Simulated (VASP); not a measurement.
# Ti18H in VASP: a series of runs, part 2 of 2

VASP 6.6.1. The steps go on from the part before.

**5. Single point, PBE+D3(BJ)**

Input file INCAR:

```
ALGO     = Normal         # electronic algorithm
EDIFF    = 1E-6           # SCF threshold, eV
ENCUT    = 400            # plane-wave cutoff, eV
GGA      = PE             # functional
GGA_COMPAT= F            
ISIF     = 2              # what is computed and relaxed
ISMEAR   = -1             # smearing method
IVDW     = 12             # dispersion correction
LASPH    = T              # aspherical terms in the spheres
LCHARG   = F              # write CHGCAR
LREAL    = F              # projectors in reciprocal space
LWAVE    = F              # write WAVECAR
NBANDS   = 124            # bands
NELM     = 120            # most SCF steps
NELMDL   = -8           
PREC     = Accurate       # precision mode
SIGMA    = 0.1            # smearing width, eV
```

Input file KPOINTS:

```
k-points
0
Gamma
  1 1 1
```

Input file POSCAR:

```
Ti18H
1.0
    5.9000000000      0.0000000000      0.0000000000
    4.4250000000      7.6643250000      0.0000000000
    0.0000000000      0.0000000000     15.6846000000
Ti H
18 1
Direct
    0.0000000000      0.0000000000      0.0637568060
    0.5000000000      0.0000000000      0.0637568060
    0.0000000000      0.3333333333      0.0637568060
    0.5000000000      0.3333333333      0.0637568060
    0.0000000000      0.6666666667      0.0637568060
    0.5000000000      0.6666666667      0.0637568060
   -0.2275118451      0.3122354545      0.2089888808
    0.2702290307      0.3114794845      0.2085092384
   -0.2532415575      0.6469887433      0.2093686801
    0.2462650961      0.6476976120      0.2099487395
   -0.2392840510      0.9822546669      0.2062593882
    0.2607451026      0.9797269818      0.2079783992
   -0.0144487372     -0.0145047346      0.3561566760
    0.5147481290     -0.0095269968      0.3565506293
    0.0334631197      0.3162107557      0.3507773867
    0.5222369399      0.3183014812      0.3525953483
   -0.0338655093      0.6786387581      0.3537981204
    0.4680406694      0.6853017063      0.3531808908
    0.6505451421      0.1172887371      0.4248840901
```

Potentials or basis: VASP PAW PBE potentials, release 64 (Ti_sv, H).

On the command line:

```
$ cat potpaw_PBE.64/Ti_sv/POTCAR potpaw_PBE.64/H/POTCAR > POTCAR
$ mpirun -np 1 vasp_gam > vasp.out
```

OUTCAR:

```text
EDIFF = 1E-6
   ENCUT = 400
   GGA = PE
   ISIF = 2
   ISMEAR = -1
   IVDW = 12
   LASPH = T
   LREAL = F
   NELM = 120
   NELMDL = -8
   PREC = Accurate
 IVDW          = 12

 ion  position               nearest neighbor table
   1  0.000  0.000  0.064-  11 2.69  12 2.69
   2  0.500  0.000  0.064-  11 2.67  12 2.72
   3  0.000  0.333  0.064-   7 2.70   8 2.73
   4  0.500  0.333  0.064-   8 2.70   7 2.74
   5  0.000  0.667  0.064-  10 2.67   9 2.78
   6  0.500  0.667  0.064-   9 2.67  10 2.79
   7  0.772  0.312  0.209-  16 2.68   3 2.70  15 2.72   4 2.74   9 2.89  12 2.91
   8  0.270  0.311  0.209-  15 2.62   4 2.70  16 2.72   3 2.73  11 2.90  10 2.91
   9  0.747  0.647  0.209-   6 2.67  17 2.69  18 2.71   5 2.78   7 2.89  12 2.91
  10  0.246  0.648  0.210-   5 2.67  18 2.70  17 2.73   6 2.79   8 2.91  11 2.91
  11  0.761  0.982  0.206-   2 2.67   1 2.69  13 2.71  14 2.75   8 2.90  10 2.91
  12  0.261  0.980  0.208-   1 2.69   2 2.72  14 2.80  13 2.82   9 2.91   7 2.91
  13  0.986  0.985  0.356-  11 2.71  14 2.76  18 2.76  17 2.77  12 2.82  16 2.85
  14  0.515  0.990  0.357-  17 2.71  11 2.75  13 2.76  12 2.80  18 2.85  15 2.86
[... 209 lines left out ...]
 k-point     1 :       0.0000    0.0000    0.0000
  band No.  band energies     occupation
      1     -55.4748      2.00000
      2     -55.4419      2.00000
      3     -55.4221      2.00000
      4     -55.4145      2.00000
      5     -55.4041      2.00000
      6     -55.3906      2.00000
[... 112 lines left out ...]
    119       2.0380      0.00368
    120       2.0457      0.00341
 [bands above 120 left out]

------------------------ aborting loop because EDIFF is reached ----------------------------------------

 Edisp (eV)   -7.31924

 E8    (eV) :    -3.5969

  FORCE on cell =-STRESS in cart. coord.  units (eV):
  Direction    XX          YY          ZZ          XY          YZ          ZX
  --------------------------------------------------------------------------------------
  -------------------------------------------------------------------------------------
  Total     -65.86054   -17.94125    -1.75689    -1.09243     0.34923    -0.10205
  in kB    -148.77724   -40.52882    -3.96876    -2.46778     0.78891    -0.23052
  external pressure =      -64.42 kB  Pullay stress =        0.00 kB

 VOLUME and BASIS-vectors are now :
 -----------------------------------------------------------------------------
  energy-cutoff  :      400.00
  volume of cell :      709.25
      direct lattice vectors                 reciprocal lattice vectors
     5.900000000  0.000000000  0.000000000     0.169491525 -0.097855976  0.000000000
     4.425000000  7.664325000  0.000000000     0.000000000  0.130474634  0.000000000
     0.000000000  0.000000000 15.684600000     0.000000000  0.000000000  0.063756806

 POSITION                                       TOTAL-FORCE (eV/Angst)
 -----------------------------------------------------------------------------------
      0.00000      0.00000      1.00000         0.009163     -0.028278     -0.134567
      2.95000      0.00000      1.00000         0.002668     -0.040122     -0.159066
      1.47500      2.55477      1.00000        -0.055143     -0.020218     -0.003962
      4.42500      2.55477      1.00000        -0.021326     -0.035569      0.030447
      2.95000      5.10955      1.00000         0.038369     -0.000991      0.034869
      5.90000      5.10955      1.00000         0.041326     -0.032625      0.123659
[... 11 lines left out ...]
      5.79390      5.25238      5.53950        -0.002038      0.018655      0.004388
      4.35722      0.89894      6.66414        -0.002412      0.003263      0.041646
 -----------------------------------------------------------------------------------
    total drift:                                0.001769     -0.000490     -0.000462

  FREE ENERGIE OF THE ION-ELECTRON SYSTEM (eV)
  ---------------------------------------------------
  free  energy   TOTEN  =      -145.3279902057 eV

  energy  without entropy=     -144.0066666267  energy(sigma->0) =     -144.66732842
```

Run time: 7.6 min. Hardware: 1 thread of Intel Xeon 8259CL, shared host; peak memory 0.54 GiB.

Results:

| Property | Result |
| --- | --- |
| Free energy | -145.3280 eV |
| Largest force | 0.164 eV/Å |
| Band gap on the k mesh | zero (an odd number of electrons rules out a gap without spin polarisation) |
| Dispersion energy per atom | -0.385 eV |

Forces in eV/Å, atoms in the order of the input:
```
Ti   0.009 -0.028 -0.135
Ti   0.003 -0.040 -0.159
Ti  -0.055 -0.020 -0.004
Ti  -0.021 -0.036  0.030
Ti   0.038 -0.001  0.035
Ti   0.041 -0.033  0.124
Ti   0.008  0.007  0.007
Ti   0.006  0.039  0.015
Ti   0.000  0.046 -0.002
Ti  -0.008  0.014 -0.001
Ti   0.009  0.007  0.009
Ti  -0.007  0.048  0.017
Ti   0.000 -0.025 -0.008
Ti  -0.013 -0.005  0.002
Ti   0.006  0.026  0.020
Ti  -0.002 -0.016 -0.010
Ti  -0.011 -0.005  0.015
Ti  -0.002  0.019  0.004
H   -0.002  0.003  0.042
```

Caveat: the k points lie up to 1.08 Å⁻¹ apart, too coarse for converged energies and pressures of a metal.

**6. Summary**

```csv
cell,gap on the mesh (eV),largest force (eV/Å)
"as given, atomic positions A",none,0.77
"as given, atomic positions B",none,0.43
"as given, atomic positions C",none,0.24
"as given, atomic positions D",none,0.16
```

Alike in all rows: task single point; level PBE+D3(BJ); potentials or basis VASP PAW PBE potentials, release 64 (Ti_sv, H); no spin polarisation; k mesh 1 × 1 × 1; cutoff (eV) 400; smearing fermi-dirac 0.1 eV.

Caveats: all runs use coarse meshes.

Absolute energies hang on the potentials; compare differences alone.
